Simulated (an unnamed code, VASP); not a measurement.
# BP: VASP beside the unnamed code

One calculation is typed for both programs; each brings its own data sets. How far apart do they land? The structure shown is the end of the unnamed-code relaxation below.

Method: plane waves, with VASP 6.6.1 beside it; PBEsol, in the unnamed code.

## (1) The structure

The structure is tetragonal, space group I-4m2 (No. 119). The conventional cell has a = 3.132 Å, b = 3.132 Å, c = 4.562 Å, α = 90.00°, β = 90.00°, γ = 90.00°. P has 4 B at 1.94 Å nearest. B has 4 P at 1.94 Å nearest. Farther neighbours are not listed.

## (2) the unnamed code: relaxation, PBEsol

The unnamed code runs on its PAW soft_1 files.

This run makes the geometry at which the two programs are then compared.

Contents of input.yaml:

```yaml
crystal:
  lattice:
    - [3.13217212, 0.0, 0.0]
    - [0.0, 3.13217212, 0.0]
    - [0.0, 0.0, 4.574198508]
  atoms:
    - { symbol: P, position: [0.5, 0.0, 0.75] }
    - { symbol: P, position: [0.0, 0.5, 0.25] }
    - { symbol: B, position: [0.0, 0.0, 0.0] }
    - { symbol: B, position: [0.5, 0.5, 0.5] }
kpoints:
  mp_grid: { grid: [9, 9, 6] }
scf:
  occupations: { method: fermi_dirac, width: 0.02 }
hamiltonian:
  xc: pbesol
  pseudopotentials: { kind: paw, paw: { folder: soft_1 }, xc_functional: pbe }
basis:
  ecutwfc: 600
output:
  forces: true
  stress: true
relax:
  f_tol: 0.005
  max_steps: 70
  cell: { stress_tol: 0.02, p_target: 0, fix: [a, b, alpha, beta, gamma] }
```

Started as:

```bash
dft run input.yaml --threads 8 --pin off --max-ram 18432MiB --backend cpu --events-out ev --progress --plain --runs-dir out
```

Numbers of over 12 decimals in the logs are rounded to 6 here.

The program printed:

```text
Engine: dft, aarch64-unknown-linux-gnu
Pseudopotentials: kind: paw
Pseudopotential: P, paw, valence charge 5, recommended cutoff 420 eV (normal), soft_1/P.paw
Pseudopotential: B, paw, valence charge 3, recommended cutoff 420 eV (normal), soft_1/B.paw
Functional definition: PBEsol
  exchange = pbesol_x
  correlation = pbesol_c
Crystal: 4 atoms, lattice volume = 44.875 Å³
Basis set: ecut = 600 eV, 1499 PW (Γ), exchange–correlation on 54×54×80 points (8 copies of the dense FFT grid, shifted against one another)
Bands: 12, of which v1, the nominal top of the filled ones, is band 8 counted from 1 (7 counted from 0)
Symmetry: 16 space group operations
Space group: I-4m2 (ITA 119), of the structure as read, at distance tolerance 3.6e-5 Å
k-points: 60 of 486 (time reversal used)
Non-local potential: P, projectors of the file, l = 0: 2, l = 1: 2, l = 2: 1
Non-local potential: B, projectors of the file, l = 0: 2, l = 1: 2, l = 2: 1
PAW form: soft (Blöchl's): semilocal exchange-correlation on the pseudo side does not see the compensation charge
PAW frozen core: P, regenerated for the run's functional, and the local potential with it (the file was generated under x = pbe(κ = 0.804, μ = 0.219515), c = pbe(β = 0.066725))
PAW frozen core: B, regenerated for the run's functional, and the local potential with it (the file was generated under x = pbe(κ = 0.804, μ = 0.219515), c = pbe(β = 0.066725))
PAW one-centre angular grid: P, 110 points (default); XC on 64 Gauss nodes
PAW one-centre angular grid: B, 110 points (default); XC on 64 Gauss nodes
Initial density: superposition of atomic densities (chi_scale 0.1, normalization cell, long waves kept (reshape's long-wave potential 0.00 eV rms))
Initial wavefunctions: pseudopotential atomic-orbital guess
Functional: x = pbesol(κ = 0.804, μ = 0.123457), c = pbesol(β = 0.046)
SCF iter   1: F=—  HF=-1788.703373 eV  |F-HF|=—  |Δ(HF+E_count)|=         —  Δρ=9.57e-2  dr2=4.53e0  ethr=3.10e-3  ⟨swp⟩=7.1  Hψ=5604  notcnv=0
preconditioner: auto → none  [insulator: Δε(μ)=1.668 eV  Ē_g=11.224 eV  σ=0.020 eV  W_gap=1.00  n_scr=6 (ndim 8)  ℏωp=22.2 eV  f_vac=0.000  D(μ)=0.00/eV (n_scr^D=0)  ε∞_Penn≈4.9]
SCF iter   2: F=—  HF=-1787.228898 eV  |F-HF|=—  |Δ(HF+E_count)|=    1.47e0  Δρ=2.98e-2  dr2=2.89e-1  ethr=3.10e-3  ⟨swp⟩=3.0  Hψ=2113  notcnv=0
SCF iter   3: F=—  HF=-1787.143469 eV  |F-HF|=—  |Δ(HF+E_count)|=   8.54e-2  Δρ=1.15e-2  dr2=3.69e-2  ethr=1.81e-3  ⟨swp⟩=3.0  Hψ=1438  notcnv=0
SCF iter   4: F=—  HF=-1787.134127 eV  |F-HF|=—  |Δ(HF+E_count)|=   9.34e-3  Δρ=1.40e-3  dr2=4.21e-4  ethr=2.30e-4  ⟨swp⟩=3.0  Hψ=1440  notcnv=0
SCF iter   5: F=—  HF=-1787.134090 eV  |F-HF|=—  |Δ(HF+E_count)|=   3.63e-5  Δρ=5.89e-5  dr2=7.37e-7  ethr=2.63e-6  ⟨swp⟩=2.5  Hψ=1145  notcnv=0
SCF iter   6: F=—  HF=-1787.134091 eV  |F-HF|=—  |Δ(HF+E_count)|=   4.33e-7  Δρ=1.27e-5  dr2=2.99e-8  ethr=6.25e-10  ⟨swp⟩=5.0  Hψ=2783  notcnv=0
SCF iter   7: F=-1787.134091 eV  HF=-1787.134091 eV  |F-HF|=1.67e-10  |Δ(HF+E_count)|=   6.91e-9  Δρ=8.24e-7  dr2=3.28e-10  ethr=1.87e-10  ⟨swp⟩=2.1  Hψ=2593  notcnv=0
SCF 1 converged in 7 iterations: F = -1787.134091 eV  dr2 = 3.28e-10
  greatest PAW one-centre occupation: 0.764 electrons in one spin orbital (limit 2), on the P atom at site 1 (counted from 0), in its partial waves of l = 0
relax step   1: F+E_penalty+E_count = -1787.13409078 eV  Δ(F+E_penalty+E_count) = +0.000e0 eV  max|allowed force component| = 7.633e-17 eV/Å  Δτ_max = 0.0000 Å  P = +5.092 GPa  Ω = 44.875 Å³  fix = [a, b, alpha, beta, gamma]  reactions: a +8.141, b +8.141 GPa  (7 SCF iters, dr2 threshold 1.00e-7 eV, accepted)
[...]
relax step   2: F+E_penalty+E_count = -1787.13445099 eV  Δ(F+E_penalty+E_count) = -3.602e-4 eV  max|allowed force component| = 2.429e-16 eV/Å  Δτ_max = 0.0000 Å  P = +5.497 GPa  Ω = 44.780 Å³  energy of the carried Pulay correction = +4.204e-6 eV  fix = [a, b, alpha, beta, gamma]  reactions: a +8.341, b +8.341 GPa  (4 SCF iters, dr2 threshold 4.00e-7 eV, accepted)
[...]
relax step   3: F+E_penalty+E_count = -1787.13446541 eV  Δ(F+E_penalty+E_count) = -1.442e-5 eV  max|allowed force component| = 2.047e-16 eV/Å  Δτ_max = 0.0000 Å  P = +5.592 GPa  Ω = 44.758 Å³  energy of the carried Pulay correction = +5.197e-6 eV  fix = [a, b, alpha, beta, gamma]  reactions: a +8.388, b +8.388 GPa  (3 SCF iters, dr2 threshold 9.20e-8 eV, accepted)
[...]
relax step   4: F+E_penalty+E_count = -1787.13445973 eV  Δ(F+E_penalty+E_count) = +5.686e-6 eV  max|allowed force component| = 2.047e-16 eV/Å  Δτ_max = 0.0000 Å  P = +5.593 GPa  Ω = 44.758 Å³  fix = [a, b, alpha, beta, gamma]  reactions: a +8.389, b +8.389 GPa  stress off target by 2.11e-4 GPa on what of the cell is left free  SCF on the basis re-selected at this cell (its energy is not comparable with the rows above)  (5 SCF iters)
basis re-selected at this cell: Δ(F+E_penalty+E_count) = +5.686e-6 eV, ΔP = +0.000 GPa vs the last step (what re-selecting the basis moved, of the pressure what is left beyond the Pulay correction that the steps carried, after the strain that the cell walked since its last selection, with what the two solves' SCF thresholds leave and, on support functions, any second-order correction that the steps lacked; it is no m [...]
SCF converged after 5 iterations
Free energy (F): -1787.134460 eV
Harris-Foulkes:  -1787.134460 eV  (|F-HF|=2.05e-12)
Internal energy: -1787.134460 eV  (E = F + TS)
E sigma→0 (E₀):  -1787.134460 eV
Fermi energy:    10.324937 eV
--- Per-component energies (eV) ---
  E_band       = 49.910145
  E_kinetic    = 245.022446
  E_local      = -116.054628  (includes V_loc(G=0)·N_el)
  E_nonlocal   = 80.388636
  E_hartree    = 32.576626
  E_xc         = -213.321511
  E_vxc        = -204.026152  (∫ρ·V_xc dr)
  E_paw        = -1236.563317  (= ΣΔE_a)
  E_vpaw       = -20.573407  (= ΣTr[D̂ρ^β])
  E_aug_tail   = 0.000000  (compensation charges beyond the density's cutoff)
  E_ewald      = -579.304326
  E_core_change = 0.121614  (= ΣΔE_core)
  E_smearing   = -0.000000  (= −TS)
  E_closure    = 0.000000  (closes the sum)
  Σ components = -1787.134460   (vs F -1787.134460, Δ=0.00e0)
--- Forces (eV/Å), atoms counted from 1 ---
  atom   1  P     -0.00000000     0.00000000    -0.00000000
  atom   2  P     -0.00000000     0.00000000    -0.00000000
  atom   3  B      0.00000000    -0.00000000    -0.00000000
  atom   4  B      0.00000000    -0.00000000    -0.00000000
  max |Σ_I F_I| component: 5.41e-16 eV/Å
--- Stress (GPa, compression-positive) ---
        8.388965       0.000000       0.000000
        0.000000       8.388965       0.000000
        0.000000       0.000000       0.000211
  P = ⅓ Tr σ = 5.5927 GPa (55.927 kbar)
--- Relaxed structure (3 steps of the walk, 3 accepted, 1 SCFs on fresh bases) ---
  F+E_penalty+E_count = -1787.13445973 eV   max|allowed force component| = 2.047e-16 eV/Å   (the final SCF, on the basis selected at the relaxed cell)
  cell:  # Å, volume = 44.7575 Å³
    - [3.13217212, 0.0, 0]
    - [0.0, 3.13217212, 0]
    - [0, 0, 4.562207]
  atoms:
    - { symbol: P, position: [0.5, 0, 0.75] }
    - { symbol: P, position: [0, 0.5, 0.25] }
    - { symbol: B, position: [0, 0, 0] }
    - { symbol: B, position: [0.5, 0.5, 0.5] }
```

Together with a second run for the bands (not shown), it took 8.6 s on 8 threads of Arm Neoverse N1, shared host.

## (3) VASP: single point, PBEsol, pair 1

The same cell, functional, mesh and smearing now go to VASP, with its own data sets.

Lines of VASP's logs that name or quote its potential files are left out.

Contents of INCAR:

```
SYSTEM = BP
PREC = Accurate
ENCUT = 500
EDIFF = 1E-06
NELM = 120
ISMEAR = -1
SIGMA = 0.02
LREAL = .FALSE.
ALGO = Normal
GGA = PS
NBANDS = 14
LORBIT = 11
LWAVE = .FALSE.
LCHARG = .FALSE.
ISIF = 2
LASPH = .TRUE.
GGA_COMPAT = .FALSE.
EFERMI = MIDGAP
```

Contents of POSCAR:

```
BP
1.0
    3.1321721200      0.0000000000      0.0000000000
    0.0000000000      3.1321721200      0.0000000000
    0.0000000000      0.0000000000      4.5622065278
P B
2 2
Direct
    0.5000000000      0.0000000000      0.7500000000
    0.0000000000      0.5000000000      0.2500000000
    0.0000000000      0.0000000000      0.0000000000
    0.5000000000      0.5000000000      0.5000000000
```

Contents of KPOINTS:

```
Automatic mesh
0
Gamma
9 9 6
0 0 0
```

Potentials, in the order of the species: P and B (PBE family, release 64).

Started as:

```bash
mpirun -np 1 vasp_std
```

The program printed:

```text
[banner, memory and clock lines left out]
running    1 mpi-ranks, on    1 nodes
 distrk:  each k-point on    1 cores,    1 groups
 distr:  one band on    1 cores,    1 groups

 POSCAR found type information on POSCAR P B
 POSCAR found :  2 types and       4 ions
|                                                                             |
|               ----> ADVICE to this user running VASP <----                  |
|                                                                             |
|     You enforced a specific xc type in the INCAR file but a different       |
|     [... a line on the potential file left out ...]
|     I HOPE YOU KNOW WHAT YOU ARE DOING!                                     |
|                                                                             |

 LDA part: xc-table for (Slater+PW92), standard interpolation
 POSCAR, INCAR and KPOINTS ok, starting setup
 FFT: planning ... GRIDC
 FFT: planning ... GRID_SOFT
 FFT: planning ... GRID
 WAVECAR not read
 entering main loop
       N       E                     dE             d eps       ncg     rms          rms(c)
DAV:   1     0.323439985882E+02    0.32344E+02   -0.70686E+03  1680   0.100E+03
DAV:   2    -0.265765276098E+02   -0.58921E+02   -0.53925E+02  2328   0.164E+02
DAV:   3    -0.288810272714E+02   -0.23045E+01   -0.22862E+01  2250   0.311E+01
DAV:   4    -0.288993917072E+02   -0.18364E-01   -0.18359E-01  1938   0.334E+00
DAV:   5    -0.288996285049E+02   -0.23680E-03   -0.23676E-03  2262   0.350E-01    0.106E+01
DAV:   6    -0.275395584315E+02    0.13601E+01   -0.17185E+00  2076   0.813E+00    0.578E+00
DAV:   7    -0.273157357074E+02    0.22382E+00   -0.48604E-01  2228   0.423E+00    0.161E+00
DAV:   8    -0.272977657228E+02    0.17970E-01   -0.46313E-02  2010   0.146E+00    0.267E-01
DAV:   9    -0.272978972884E+02   -0.13157E-03   -0.19984E-03  2154   0.316E-01    0.101E-01
DAV:  10    -0.272979917560E+02   -0.94468E-04   -0.14896E-04  1998   0.832E-02    0.320E-02
DAV:  11    -0.272980076060E+02   -0.15850E-04   -0.20876E-05  2130   0.306E-02    0.323E-02
DAV:  12    -0.272980078305E+02   -0.22457E-06   -0.45130E-06  1986   0.124E-02
   1 F= -.27298008E+02 E0= -.27298008E+02  d E =-.604802E-11
```

Parts of OUTCAR (step 3):

```text
ion  position               nearest neighbor table
   1  0.500  0.000  0.750-   3 1.94   4 1.94   4 1.94   3 1.94
   2  0.000  0.500  0.250-   3 1.94   4 1.94   3 1.94   4 1.94
   3  0.000  0.000  0.000-   1 1.94   2 1.94   2 1.94   1 1.94
   4  0.500  0.500  0.500-   1 1.94   2 1.94   1 1.94   2 1.94

  LATTYP: Found a simple tetragonal cell.
 ALAT       =     3.1321721200
 C/A-ratio  =     1.4565631622

 Subroutine GETGRP returns: Found  8 space group operations
 (whereof  8 operations were pure point group operations)

The static configuration has the point symmetry D_2d.

 Found     60 irreducible k-points:

   k-points           NKPTS =     60   k-points in BZ     NKDIM =     60   number of bands    NBANDS=     14

   dimension x,y,z NGX =    24 NGY =   24 NGZ =   36
   dimension x,y,z NGXF=    48 NGYF=   48 NGZF=   72

   ENCUT  =  500.0 eV  36.75 Ry    6.06 a.u.   5.71  5.71  8.32*2*pi/ulx,y,z

   NELECT =      16.0000    total number of electrons

 k-points in reciprocal lattice and weights: Automatic mesh
   0.00000000  0.00000000  0.00000000       0.002
   0.11111111  0.00000000  0.00000000       0.008
   0.22222222  0.00000000  0.00000000       0.008
   0.33333333  0.00000000  0.00000000       0.008
   0.44444444  0.00000000  0.00000000       0.008
   0.11111111  0.11111111  0.00000000       0.008
   0.22222222  0.11111111  0.00000000       0.016
   0.33333333  0.11111111  0.00000000       0.016
   0.44444444  0.11111111  0.00000000       0.016
[...]
0.44444444  0.33333333  0.50000000       0.016
   0.44444444  0.44444444  0.50000000       0.008

 average (electrostatic) potential at core
       1 -80.6764       2 -80.6764       3 -24.2666       4 -24.2666

 E-fermi :   8.4532

 k-point     1 :       0.0000    0.0000    0.0000
  band No.  band energies     occupation
    ...
      4       3.8377      2.00000
      5       3.8377      2.00000
      6       7.7205      2.00000
      7       8.0260      2.00000
      8       8.0260      2.00000
      9       9.2879      0.00000
     10       9.6924      0.00000
     11      11.2997      0.00000
     12      11.2997      0.00000
     13      11.4582      0.00000
    ...

 k-point     2 :       0.1111    0.0000    0.0000
  band No.  band energies     occupation
    ...
      4       2.9325      2.00000
      5       3.9686      2.00000
      6       7.0216      2.00000
      7       7.1066      2.00000
      8       7.9637      2.00000
      9       9.5870      0.00000
     10      10.8455      0.00000
     11      11.4542      0.00000
     12      11.6006      0.00000
     13      12.1566      0.00000
    ...

 k-point     3 :       0.2222    0.0000    0.0000
  band No.  band energies     occupation
    ...
      4       1.5607      2.00000
      5       4.3522      2.00000
      6       5.2372      2.00000
      7       5.7496      2.00000
      8       7.7322      2.00000
      9      10.0262      0.00000
     10      11.9188      0.00000
     11      12.2344      0.00000
     12      13.0582      0.00000
     13      13.5517      0.00000
    ...

  Total        2.3753093      2.3753093      0.0316416      0.0000000      0.0000000      0.0000000
  in kB       85.0285111     85.0285111      1.1326680      0.0000000      0.0000000      0.0000000
  external PRESSURE =      57.0632301 kB  Pullay stress =       0.0000000 kB

  energy-cutoff  :      500.00
  volume of cell :       44.76
      direct lattice vectors                 reciprocal lattice vectors
     3.132172120  0.000000000  0.000000000     0.319267257  0.000000000  0.000000000
     0.000000000  3.132172120  0.000000000     0.000000000  0.319267257  0.000000000
     0.000000000  0.000000000  4.562206528     0.000000000  0.000000000  0.219192181

 POSITION                                       TOTAL-FORCE (eV/Angst)
 -----------------------------------------------------------------------------------
      1.56609      0.00000      3.42165        -0.000000     -0.000000     -0.000000
      0.00000      1.56609      1.14055        -0.000000     -0.000000      0.000000
      0.00000      0.00000      0.00000        -0.000000      0.000000     -0.000000
      1.56609      1.56609      2.28110         0.000000     -0.000000      0.000000
 -----------------------------------------------------------------------------------
    total drift:                                0.000000      0.000000     -0.000000

  FREE ENERGIE OF THE ION-ELECTRON SYSTEM (eV)
  ---------------------------------------------------
  free  energy   TOTEN  =       -27.2980078305 eV

  energy  without entropy=      -27.2980078305  energy(sigma->0) =      -27.29800783

 total charge
# of ion       s       p       d       tot
------------------------------------------
    1        0.990   1.597   0.000   2.587
    2        0.990   1.597   0.000   2.587
    3        0.673   1.321   0.000   1.995
    4        0.673   1.321   0.000   1.995
--------------------------------------------------
tot          3.327   5.837   0.000   9.164

[... 3 further parts left out ...]
```

The run ends at a pressure of 5.71 GPa.

## (4) Comparison

Known differences besides the potentials themselves: the cutoff is 600 eV in the unnamed code and 500 eV in VASP; the unnamed code makes its cores anew for this functional, VASP keeps those of its PBE data sets; the unnamed code's pressure holds a Pulay correction, VASP's none. Total energies have different zeros and are not compared.

Compared:

```
              quantity  unnamed  VASP  difference
        pressure (GPa)    5.59   5.71       -0.11
gap on the k mesh (eV)   0.859  0.854      +0.004
```

A gap on the mesh is an upper bound, since the band edges may lie between its points.

## (5) the unnamed code: relaxation, PBEsol

This run makes the geometry at which the two programs are then compared. The cell compared in this pair holds 44.05 Å³, against 44.76 Å³ for the pair before.

The structure compared here is the end of the unnamed-code relaxation.

Edit input.yaml of step 2 so:

```diff
@@ -2,5 +2,5 @@
   lattice:
-    - [3.13217212, 0.0, 0.0]
-    - [0.0, 3.13217212, 0.0]
-    - [0.0, 0.0, 4.574198508]
+    - [3.10021118, 0.0, 0.0]
+    - [0.0, 3.10021118, 0.0]
+    - [0.0, 0.0, 4.601318262]
   atoms:
@@ -22,2 +22,6 @@
   stress: true
+  write_density: true
+  write_potential: true
+  elf: true
+  volumetric_format: npy
 relax:
```

Started as:

```bash
dft run input.yaml --threads 8 --pin off --max-ram 18432MiB --backend cpu --events-out ev --progress --plain --runs-dir out
```

The program printed:

```text
[...]
Crystal: 4 atoms, lattice volume = 44.225 Å³
Basis set: ecut = 600 eV, 1483 PW (Γ), exchange–correlation on 50×50×80 points (8 copies of the dense FFT grid, shifted against one another)
Bands: 12, of which v1, the nominal top of the filled ones, is band 8 counted from 1 (7 counted from 0)
Symmetry: 16 space group operations
[...]
k-points: 60 of 486 (time reversal used)
[...]
--- Relaxed structure (3 steps of the walk, 3 accepted, 1 SCFs on fresh bases) ---
[...]
cell:  # Å, volume = 44.0516 Å³
    - [3.10021118, 0.0, 0]
    - [0.0, 3.10021118, 0]
    - [0, 0, 4.583304]
  atoms:
    - { symbol: P, position: [0.500000, 0, 0.75] }
    - { symbol: P, position: [0, 0.500000, 0.25] }
    - { symbol: B, position: [0, 0, 0] }
    - { symbol: B, position: [0.500000, 0.500000, 0.5] }
[key lines of the parts left out:]
SCF converged after 5 iterations
Free energy (F): -1787.073768 eV
Fermi energy:    10.537631 eV
P = ⅓ Tr σ = 8.6793 GPa (86.793 kbar)
```

Together with a second run for the bands (not shown), it took 9.4 s on 8 threads of Arm Neoverse N1, shared host.

[end of part 1 of 2]

[Lines on the potential files, build, host, timing and source positions are cut from VASP's logs without a mark.]

[Logs are printed without paths, hosts, clocks, repeated set-up lines and the standing remarks that a program may print on its own settings, such as how far it seeks lower states.]

[Hosts, paths, dates, database ids (printed as entryN), source tags and the programs' standing remarks are cut or masked in the printed files.]

[VASP runs that did not converge can be left out without a line of their own.]
